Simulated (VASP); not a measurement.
Method: PBE GGA, VASP's PBE PAW potentials (set 64) (plane waves; VASP).

Input for VASP

### INCAR
```
SYSTEM = HfN
GGA = PE   # PBE
ICHARG = 11   # fixed density
PREC = Accurate
ISMEAR = 0   # Gaussian
LORBIT = 11
LMAXMIX = 6
LASPH = .TRUE.   # aspherical one-centre terms
LWAVE = .FALSE.
LREAL = .FALSE.
SIGMA = 0.05
EDIFF = 1E-7   # SCF stop (eV)
ENCUT = 520
LCHARG = .FALSE.
NELM = 100   # most electronic steps
ALGO = Normal
```

File POSCAR:
```
HfN
1
   -0.0000000000     2.2671672367     2.2671672367
    2.2671672367     0.0000000000     2.2671672367
    2.2671672367     2.2671672367    -0.0000000000
Hf N
1 1
Direct
  0.0000000000   0.0000000000   0.0000000000
  0.5000000000   0.5000000000   0.5000000000
```

### KPOINTS
```
k-points along high-symmetry lines
15
Line-mode
Reciprocal
  0.000000   0.000000   0.000000 ! GAMMA
  0.500000   0.000000   0.500000 ! X

  0.500000   0.000000   0.500000 ! X
  0.625000   0.250000   0.625000 ! U

  0.375000   0.375000   0.750000 ! K
  0.000000   0.000000   0.000000 ! GAMMA

  0.000000   0.000000   0.000000 ! GAMMA
  0.500000   0.500000   0.500000 ! L

  0.500000   0.500000   0.500000 ! L
  0.500000   0.250000   0.750000 ! W

  0.500000   0.250000   0.750000 ! W
  0.500000   0.000000   0.500000 ! X
```

POTCAR, in this order: Hf_pv N (PBE.64 set). Program: vasp_std. Read from the step before: CHGCAR.

The run wrote:

File OSZICAR:
```
       N       E                     dE             d eps       ncg     rms          rms(c)
DAV:   1     0.376379320463E+02    0.37638E+02   -0.82142E+03  1988   0.127E+03
DAV:   2    -0.171739571721E+02   -0.54812E+02   -0.50846E+02  2595   0.249E+02
DAV:   3    -0.195662407798E+02   -0.23923E+01   -0.22905E+01  2636   0.393E+01
DAV:   4    -0.196038578561E+02   -0.37617E-01   -0.37170E-01  2463   0.421E+00
DAV:   5    -0.196047867261E+02   -0.92887E-03   -0.90701E-03  2550   0.498E-01
DAV:   6    -0.196048452959E+02   -0.58570E-04   -0.58243E-04  2626   0.696E-02
DAV:   7    -0.196048458803E+02   -0.58438E-06   -0.58311E-06  2547   0.863E-03
DAV:   8    -0.196048459046E+02   -0.24324E-07   -0.24920E-07  2030   0.132E-03
   1 F= -.19604846E+02 E0= -.19603128E+02  d E =-.343585E-02
```

**OUTCAR**
```
 val. band max:        7.8776138705   @ k =   0.0357   0.0000   0.0357

 cond. band min:       7.9478565150   @ k =   0.0000   0.0000   0.0000



 k-point     1 :       0.0000    0.0000    0.0000
  band No.  band energies     occupation
      1     -22.9076      2.00000
      2     -22.9076      2.00000
      3     -22.9076      2.00000
      4      -9.1572      2.00000
      5       5.2735      2.00000
      6       5.2735      2.00000
      7       5.2735      2.00000
      8       7.9479      0.79638
      9       7.9479      0.79638
     10       7.9479      0.79638
     11       9.9822      0.00000

 k-point     2 :       0.0357    0.0000    0.0357
  band No.  band energies     occupation
      1     -22.9198      2.00000
      2     -22.9113      2.00000
      3     -22.9113      2.00000
      4      -9.1187      2.00000
      5       5.0045      2.00000
      6       5.2148      2.00000
      7       5.2148      2.00000
      8       7.8776      1.91614
      9       8.0714      0.00018
     10       8.0714      0.00018
     11      10.0589      0.00000

 k-point     3 :       0.0714    0.0000    0.0714
  band No.  band energies     occupation
      1     -22.9555      2.00000
      2     -22.9224      2.00000
      3     -22.9224      2.00000
      4      -9.0073      2.00000
      5       4.3681      2.00000
      6       5.0694      2.00000
      7       5.0694      2.00000
      8       7.6791      2.00000
      9       8.4089      0.00000
     10       8.4089      0.00000
     11      10.1631      0.00000

 k-point     4 :       0.1071    0.0000    0.1071
  band No.  band energies     occupation
      1     -23.0114      2.00000
      2     -22.9403      2.00000
      3     -22.9403      2.00000
      4      -8.8351      2.00000
      5       3.6152      2.00000
      6       4.8934      2.00000
      7       4.8934      2.00000
      8       7.3830      2.00000
      9       8.8975      0.00000
     10       8.8975      0.00000
...
```

The density is held fixed in this step, so its total energy and stress have no physical meaning. Unless said otherwise, spin-orbit coupling is left out, though it shifts the bands of the heavy elements here.

The compound is HfN in the rock salt structure. It was relaxed first. The electron count is odd and the run is not spin-polarised, which forces a metal. The "val. band max" and "cond. band min" in the log are therefore no band edges: they are just the levels next to the Fermi level among the sampled k-points. That Fermi level and the occupations come from the points on the path, not from a uniform mesh.
